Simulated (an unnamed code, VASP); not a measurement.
Si2Hg5PdO7 (a cell with a defect): VASP beside the unnamed code

The input INCAR:

```
ALGO = Fast
EDIFF = 1E-7
ENCUT = 520
GGA = PE
ISIF = 2
ISMEAR = -1
LASPH = T
LCHARG = F
LREAL = Auto
LWAVE = F
NBANDS = 73
NELM = 100
PREC = Accurate
SIGMA = 0.1
```

The input KPOINTS:

```
k-points
0
Gamma
  3 3 4
```

The input POSCAR:

```
Si2Hg5PdO7
1.0
    5.7525830000      3.7893440000      0.0835890000
    5.7564680000     -3.7952920000      0.1199940000
    2.0752770000      0.0252650000     -5.4621180000
Hg Pd Si O
5 1 2 7
Direct
    0.1044090000      0.1327260000      0.9368330000
    0.8804350000      0.8766780000      0.0502800000
    0.3741820000      0.8898610000      0.4272480000
    0.6384570000      0.1254130000      0.5765880000
    0.8735440000      0.3871040000      0.4266450000
    0.1029060000      0.6702660000      0.5655460000
    0.6516620000      0.6424210000      0.8818320000
    0.3659610000      0.3317290000      0.1331300000
    0.3022900000      0.3286900000      0.8839330000
    0.7225580000      0.7005320000      0.0947000000
    0.4987630000      0.1599240000      0.2973540000
    0.8694330000      0.5372000000      0.7230040000
    0.5234510000      0.8356970000      0.7351160000
    0.1192470000      0.4816510000      0.2684680000
    0.5221890000      0.4740520000      0.0108070000
```

Input for the unnamed code:

```yaml
crystal:
  lattice:
    - [5.752583, 3.789344, 0.083589]
    - [5.756468, -3.795292, 0.119994]
    - [2.075277, 0.025265, -5.462118]
  atoms:
    - { symbol: Hg, position: [0.104409, 0.132726, 0.936833] }
    - { symbol: Hg, position: [0.880435, 0.876678, 0.05028] }
    - { symbol: Hg, position: [0.374182, 0.889861, 0.427248] }
    - { symbol: Pd, position: [0.102906, 0.670266, 0.565546] }
    - { symbol: Hg, position: [0.638457, 0.125413, 0.576588] }
    - { symbol: Hg, position: [0.873544, 0.387104, 0.426645] }
    - { symbol: Si, position: [0.651662, 0.642421, 0.881832] }
    - { symbol: Si, position: [0.365961, 0.331729, 0.13313] }
    - { symbol: O, position: [0.30229, 0.32869, 0.883933] }
    - { symbol: O, position: [0.722558, 0.700532, 0.0947] }
    - { symbol: O, position: [0.498763, 0.159924, 0.297354] }
    - { symbol: O, position: [0.869433, 0.5372, 0.723004] }
    - { symbol: O, position: [0.523451, 0.835697, 0.735116] }
    - { symbol: O, position: [0.119247, 0.481651, 0.268468] }
    - { symbol: O, position: [0.522189, 0.474052, 0.010807] }
kpoints:
  mp_grid: { grid: [3, 3, 4], shift: [0.0, 0.0, 0.0] }
magnetization:
  spin_polarized: false
scf:
  occupations: { method: fermi_dirac }
  lower_state_search: "off"
  max_iter: 200
hamiltonian:
  pseudopotentials: { kind: paw }
  xc: pbe
basis:
  ecutwfc: 420
  fft_grid_basis: typed
output:
  forces: true
  stress: true
  eigenvalues: true
  populations: true
  elf: true
  write_potential: true
  volumetric_format: npy
  dos:
    e_range: [-12, 8]
    de: 0.05
    projected: { site_lists: { Hg: [Hg], O: [O], Pd: [Pd], Si: [Si] } }
checkpoint:
  read: saved_state
```

The cell was built by a generator and needn't be a form met in nature.

Alike in both runs: task single point; functional PBE; k mesh 3 × 3 × 4; no spin polarisation.

|  | VASP | unnamed code |
| --- | --- | --- |
| version | VASP 6.6.1 | unnamed code |
| potentials or method | VASP PAW PBE potentials, release 64 (Hg, Pd, Si, O) | PAW plane waves |
| plane-wave cutoff (eV) | 520 | 420 |
| occupations | fermi-dirac, width 0.1 eV | fermi-dirac |
| valence electrons in the cell | 120 | 168 |

The unnamed code gave:

* pressure (GPa): 16.7
* largest component of the traceless stress (GPa): 5.28
* rms of the force components (eV/Å): 2.854

Task: Which values does VASP return?

Result: Pressure (GPa): 17.7; largest component of the traceless stress (GPa): 5.31; rms of the force components (eV/Å): 2.933.

The two sets of potentials don't hold the same shells in valence.

Caveats: so large a pressure means that the cell lies far from this level's equilibrium, or that cutoff or potentials fall short (VASP); spin-orbit coupling is left out, which moves the levels of the heavy elements.
